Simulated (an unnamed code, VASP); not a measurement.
# GaS (Ga2S2, 1 layer) in two plane-wave programs, part 2 of 2

One calculation is typed for both programs; each brings its own data sets. How far apart do they land? Of the first pair: The structure shown is the start of the unnamed-code relaxation below; VASP solves that cell, so the two are compared at the walk's first step.

VASP 6.6.1 and the unnamed code.

So far: The structure; the unnamed code: relaxation, PBE.

### 3. VASP: single point, PBE, start cell, pair 1

Level of this step: PBE; plane waves and PAW (S, Ga_d) (VASP).

The same cell, functional, mesh and smearing now go to VASP, with its own data sets.

Lines of VASP's logs that name or quote its potential files are left out.

INCAR

```
SYSTEM = GaS
PREC = Accurate
ENCUT = 400
EDIFF = 1E-06
NELM = 120
ISMEAR = -1
SIGMA = 0.05
LREAL = .FALSE.
ALGO = Normal
GGA = PE
NBANDS = 25
LORBIT = 11
LWAVE = .FALSE.
LCHARG = .FALSE.
ISIF = 2
LDIPOL = .TRUE.
IDIPOL = 3
DIPOL = 0.5 0.5 0.5
LVHAR = .TRUE.
LASPH = .TRUE.
GGA_COMPAT = .FALSE.
EFERMI = MIDGAP
NELMDL = -8
```

POSCAR

```
GaS
1.0
    3.5880000000      0.0000000000      0.0000000000
   -1.7940000000      3.1072990000      0.0000000000
    0.0000000000      0.0000000000     26.4387520000
S Ga
2 2
Direct
    0.3333333870      0.6666667739      0.4160559470
    0.3333333870      0.6666667739      0.5839440530
    0.0000000537      0.0000001072      0.4538556132
    0.0000000537      0.0000001072      0.5461443868
```

KPOINTS

```
Automatic mesh
0
Gamma
12 12 1
0 0 0
```

The projector-augmented-wave data sets are S and Ga_d (PBE family, release 64).

The run is started by

```bash
> mpirun -np 1 vasp_std
```

Numbers of over 12 decimals in the logs are rounded to 6 here.

Log:

```text
[banner, memory and clock lines left out]
running    1 mpi-ranks, on    1 nodes
 distrk:  each k-point on    1 cores,    1 groups
 distr:  one band on    1 cores,    1 groups

 POSCAR found type information on POSCAR S Ga
 POSCAR found :  2 types and       4 ions
 LDA part: xc-table for (Slater+PW92), standard interpolation
 POSCAR, INCAR and KPOINTS ok, starting setup
 FFT: planning ... GRIDC
 FFT: planning ... GRID_SOFT
 FFT: planning ... GRID
 WAVECAR not read
 entering main loop
       N       E                     dE             d eps       ncg     rms          rms(c)
DAV:   1     0.244867492791E+03    0.24487E+03   -0.15383E+04  1078   0.119E+03
DAV:   2     0.142861021638E+02   -0.23058E+03   -0.22602E+03  1174   0.278E+02
DAV:   3    -0.157066962163E+02   -0.29993E+02   -0.29566E+02  1292   0.106E+02
DAV:   4    -0.170520588953E+02   -0.13454E+01   -0.13425E+01  1411   0.243E+01
DAV:   5    -0.170729172020E+02   -0.20858E-01   -0.20851E-01  1419   0.289E+00
DAV:   6    -0.170735286602E+02   -0.61146E-03   -0.61142E-03  1396   0.497E-01
DAV:   7    -0.170735485435E+02   -0.19883E-04   -0.19883E-04  1388   0.841E-02
DAV:   8    -0.170735490603E+02   -0.51680E-06   -0.51674E-06  1268   0.139E-02    0.942E+00
DAV:   9    -0.165942703598E+02    0.47928E+00   -0.10167E+00  1387   0.173E+01    0.627E+00
DAV:  10    -0.165603569886E+02    0.33913E-01   -0.72415E-01  1222   0.541E+00    0.956E-01
DAV:  11    -0.165493454505E+02    0.11012E-01   -0.12909E-01  1203   0.441E+00    0.113E+00
DAV:  12    -0.165500559786E+02   -0.71053E-03   -0.10514E-02  1243   0.937E-01    0.241E-01
DAV:  13    -0.165494637090E+02    0.59227E-03   -0.17810E-03  1660   0.504E-01    0.329E-01
DAV:  14    -0.165493884345E+02    0.75274E-04   -0.10343E-03  1138   0.195E-01    0.957E-02
DAV:  15    -0.165493775213E+02    0.10913E-04   -0.71451E-05  1516   0.599E-02    0.297E-02
DAV:  16    -0.165494054576E+02   -0.27936E-04   -0.50552E-05  1231   0.121E-01    0.112E-02
DAV:  17    -0.165494503108E+02   -0.44853E-04   -0.19623E-05  1215   0.629E-02    0.165E-02
DAV:  18    -0.165495782675E+02   -0.12796E-03   -0.17168E-05  1110   0.528E-02    0.589E-03
DAV:  19    -0.165496484095E+02   -0.70142E-04   -0.77768E-06  1008   0.153E-02    0.747E-03
DAV:  20    -0.165496839871E+02   -0.35578E-04   -0.15843E-06   926   0.168E-02    0.209E-03
DAV:  21    -0.165497048546E+02   -0.20867E-04   -0.39574E-07   856   0.446E-03    0.704E-04
DAV:  22    -0.165497201122E+02   -0.15258E-04   -0.50066E-07   838   0.406E-03    0.158E-03
DAV:  23    -0.165497249066E+02   -0.47944E-05   -0.17897E-07   828   0.437E-03    0.819E-04
DAV:  24    -0.165497256766E+02   -0.77000E-06   -0.28370E-08   744   0.116E-03
   1 F= -.16549726E+02 E0= -.16549726E+02  d E =-.445043E-10
```

Parts of OUTCAR (step 3):

```text
ion  position               nearest neighbor table
   1  0.333  0.667  0.416-   3 2.30   3 2.30   3 2.30
   2  0.333  0.667  0.584-   4 2.30   4 2.30   4 2.30
   3  0.000  0.000  0.454-   1 2.30   1 2.30   1 2.30   4 2.44
   4  0.000  0.000  0.546-   2 2.30   2 2.30   2 2.30   3 2.44

  LATTYP: Found a hexagonal cell.
 ALAT       =     3.5880000000
 C/A-ratio  =     7.3686599777

 Subroutine GETGRP returns: Found 12 space group operations
 (whereof 12 operations were pure point group operations)

The static configuration has the point symmetry D_3h.

 Found     19 irreducible k-points:

   k-points           NKPTS =     19   k-points in BZ     NKDIM =     19   number of bands    NBANDS=     25

   dimension x,y,z NGX =    24 NGY =   24 NGZ =  180
   dimension x,y,z NGXF=    48 NGYF=   48 NGZF=  360

   ENCUT  =  400.0 eV  29.40 Ry    5.42 a.u.   5.85  5.85 43.11*2*pi/ulx,y,z

   NELECT =      38.0000    total number of electrons

 k-points in reciprocal lattice and weights: Automatic mesh
   0.00000000  0.00000000  0.00000000       0.007
   0.08333333  0.00000000  0.00000000       0.042
   0.16666667  0.00000000  0.00000000       0.042
   0.25000000 -0.00000000  0.00000000       0.042
   0.33333333 -0.00000000  0.00000000       0.042
   0.41666667 -0.00000000  0.00000000       0.042
   0.50000000 -0.00000000  0.00000000       0.021
   0.08333333  0.08333333  0.00000000       0.042
   0.16666667  0.08333333  0.00000000       0.083
[...]
0.33333333  0.25000000  0.00000000       0.083
   0.33333333  0.33333333  0.00000000       0.014

 dipolmoment           0.000000      0.000000     -0.000000 electrons x Angstroem

 average (electrostatic) potential at core
       1 -94.3492       2 -94.3492       3 -73.0072       4 -73.0072

 E-fermi :  -2.0304

 k-point     1 :       0.0000    0.0000    0.0000
  band No.  band energies     occupation
    ...
     15      -4.5078      2.00000
     16      -4.5078      2.00000
     17      -4.3929      2.00000
     18      -4.3929      2.00000
     19      -3.3076      2.00000
     20      -0.8340      0.00000
     21       0.1082      0.00000
     22       1.8373      0.00000
     23       1.8373      0.00000
     24       2.3019      0.00000
    ...

 k-point     2 :       0.0833    0.0000    0.0000
  band No.  band energies     occupation
    ...
     15      -5.0282      2.00000
     16      -4.8816      2.00000
     17      -4.6258      2.00000
     18      -4.4971      2.00000
     19      -3.2248      2.00000
     20      -0.3997      0.00000
     21       0.4841      0.00000
     22       1.5380      0.00000
     23       2.0049      0.00000
     24       2.3596      0.00000
    ...

 k-point     3 :       0.1667    0.0000    0.0000
  band No.  band energies     occupation
    ...
     15      -6.0151      2.00000
     16      -5.6435      2.00000
     17      -4.9196      2.00000
     18      -4.7594      2.00000
     19      -3.1845      2.00000
     20       0.1988      0.00000
     21       0.4024      0.00000
     22       1.8203      0.00000
     23       2.3537      0.00000
     24       2.3819      0.00000
    ...

  Total        2.4342519      2.4342517      2.3950691      0.0000000      0.0000000      0.0000000
  in kB       13.2312133     13.2312120     13.0182376      0.0000000      0.0000000      0.0000000
  external PRESSURE =      13.1602209 kB  Pullay stress =       0.0000000 kB

  energy-cutoff  :      400.00
  volume of cell :      294.77
      direct lattice vectors                 reciprocal lattice vectors
     3.588000000  0.000000000  0.000000000     0.278706800  0.160911454  0.000000000
    -1.794000000  3.107299000  0.000000000     0.000000000  0.321822908  0.000000000
     0.000000000  0.000000000 26.438752000     0.000000000  0.000000000  0.037823268

 POSITION                                       TOTAL-FORCE (eV/Angst)
 -----------------------------------------------------------------------------------
      0.00000      2.07153     11.00000         0.000000      0.000000     -0.929145
      0.00000      2.07153     15.43875        -0.000000      0.000000      0.929145
      0.00000      0.00000     11.99938        -0.000000     -0.000000      0.660494
      0.00000      0.00000     14.43938         0.000000      0.000000     -0.660494
 -----------------------------------------------------------------------------------
    total drift:                                0.000001     -0.000515     -0.000000

  FREE ENERGIE OF THE ION-ELECTRON SYSTEM (eV)
  ---------------------------------------------------
  free  energy   TOTEN  =       -16.5497256766 eV

  energy  without entropy=      -16.5497256765  energy(sigma->0) =      -16.54972568

 vacuum level on the upper side and lower side of the slab         2.758         2.758

 total charge
# of ion       s       p       d       tot
------------------------------------------
    1        1.341   2.409   0.000   3.750
    2        1.341   2.409   0.000   3.750
    3        0.877   0.807  10.027  11.711
    4        0.877   0.807  10.027  11.711
--------------------------------------------------
tot          4.436   6.433  20.053  30.922

[... 3 further parts left out ...]
```

### 4. Differences

Known differences besides the potentials themselves: the cutoff is 420 eV in the unnamed code and 400 eV in VASP. Total energies have different zeros and are not compared.

Forces (eV/Å; atoms numbered as in POSCAR):

| atom | unnamed code x, y, z | VASP x, y, z |
| --- | --- | --- |
| S1 | 0.000, 0.000, -0.917 | 0.000, 0.000, -0.929 |
| S2 | 0.000, 0.000, 0.917 | 0.000, 0.000, 0.929 |
| Ga3 | 0.000, 0.000, 0.651 | 0.000, 0.000, 0.660 |
| Ga4 | 0.000, 0.000, -0.651 | 0.000, 0.000, -0.660 |

The forces differ by 6.2 meV/Å r.m.s., which is 1.3 % of the r.m.s. force of 0.465 eV/Å (both taken over all components). Where the cell holds vacuum, a pressure given here is an average over it and none of the material.

### 5. The unnamed code: relaxation, PBE

This run makes the geometry at which the two programs are then compared.

The structure compared here is the end of the unnamed-code relaxation.

This is the run of step 2 again, met here at its other cell.

### 6. VASP: single point, PBE, cell relaxed in part, pair 2

The same cell, functional, mesh and smearing now go to VASP, with its own data sets.

INCAR, as its differences from that of step 3:

```diff
@@ -2,3 +2,3 @@
 PREC = Accurate
-ENCUT = 400
+ENCUT = 500
 EDIFF = 1E-06
```

POSCAR

```
GaS
1.0
    3.6285269876      0.0000000000      0.0000000000
   -1.8142634938      3.1423965496      0.0000000000
    0.0000000000      0.0000000000     26.4387516104
S Ga
2 2
Direct
    0.3333333333      0.6666666667      0.4122872167
    0.3333333333      0.6666666667      0.5877130389
    1.0000000000      0.0000000000      0.4532651573
    1.0000000000      0.0000000000      0.5467350983
```

KPOINTS is that of step 3.

The run is started by

```bash
> mpirun -np 1 vasp_std
```

Log:

```text
[... set-up lines as in an earlier step ...]
 entering main loop
       N       E                     dE             d eps       ncg     rms          rms(c)
DAV:   1     0.260154986933E+03    0.26015E+03   -0.16683E+04  1062   0.136E+03
DAV:   2     0.176381926905E+02   -0.24252E+03   -0.23609E+03  1148   0.296E+02
DAV:   3    -0.157151436730E+02   -0.33353E+02   -0.32853E+02  1361   0.111E+02
DAV:   4    -0.171430408805E+02   -0.14279E+01   -0.14249E+01  1364   0.248E+01
[...]
DAV:  23    -0.166619889390E+02   -0.40672E-05   -0.16702E-07   811   0.296E-03    0.147E-04
DAV:  24    -0.166619900093E+02   -0.10703E-05   -0.32140E-08   772   0.112E-03    0.155E-04
DAV:  25    -0.166619905776E+02   -0.56839E-06   -0.19728E-08   714   0.685E-04
   1 F= -.16661991E+02 E0= -.16661991E+02  d E =-.184674E-10
```

Hardware: 1 MPI rank of Intel Xeon 6975P-C (Granite Rapids), shared host.

Parts of OUTCAR (step 6):

```text
  Total       -0.0138197     -0.0138197      0.0132676      0.0000000      0.0000000      0.0000000
  in kB       -0.0734475     -0.0734475      0.0705132      0.0000000      0.0000000      0.0000000
  external PRESSURE =      -0.0254606 kB  Pullay stress =       0.0000000 kB

 POSITION                                       TOTAL-FORCE (eV/Angst)
 -----------------------------------------------------------------------------------
     -0.00000      2.09493     10.90036         0.000000      0.000000     -0.011593
     -0.00000      2.09493     15.53840         0.000000      0.000000      0.011593
      0.00000      0.00000     11.98376        -0.000000      0.000000      0.008400
      0.00000      0.00000     14.45499        -0.000000     -0.000000     -0.008400
 -----------------------------------------------------------------------------------
    total drift:                                0.000001     -0.000001     -0.011845

  FREE ENERGIE OF THE ION-ELECTRON SYSTEM (eV)
  ---------------------------------------------------
  free  energy   TOTEN  =       -16.6619905776 eV

  energy  without entropy=      -16.6619905776  energy(sigma->0) =      -16.66199058

[... 1 part as in an earlier step ...]

[... 2 further parts left out ...]
[key lines of the parts left out:]
E-fermi :  -2.3054
```

### 7. Comparison

What differs besides the data sets and the points named for the pairs above, as far as they apply: the cutoff is 420 eV in the unnamed code and 500 eV in VASP; the unnamed code's pressure holds a Pulay correction, VASP's none. Total energies have different zeros and are not compared.

Compared:

| quantity | unnamed code | VASP | difference |
| --- | --- | --- | --- |
| pressure (GPa) | 0.00 | 0.00 | +0.01 |
| gap on the k mesh (eV) | 2.367 | 2.377 | -0.010 |

The largest component of a force difference here is 10 meV/Å. A gap on the mesh is an upper bound, since the band edges may lie between its points. Where the cell holds vacuum, a pressure given here is an average over it and none of the material.

### 8. What came out

| Quantity | Value |
| --- | --- |
| r.m.s. force difference (single point, PBE, start cell, pair 1) | 1.3 % of the r.m.s. force |
| difference in gap on the k mesh (single point, PBE, cell relaxed in part, pair 2) | -0.010 eV |

The r.m.s. force difference is 1.3 % of the r.m.s. force (single point, PBE, start cell, pair 1), within the 3 % picked in this series as the mark of a large difference. How closely two codes agree says nothing of how well the functional describes the real material.

[Lines on the potential files, build, host, timing and source positions are cut from VASP's logs without a mark.]

[Logs are printed without paths, hosts, clocks, repeated set-up lines and the standing remarks that a program may print on its own settings, such as how far it seeks lower states.]

[Hosts, paths, dates, database ids (printed as entryN), source tags and the programs' standing remarks are cut or masked in the printed files.]

[VASP runs that did not converge can be left out without a line of their own.]
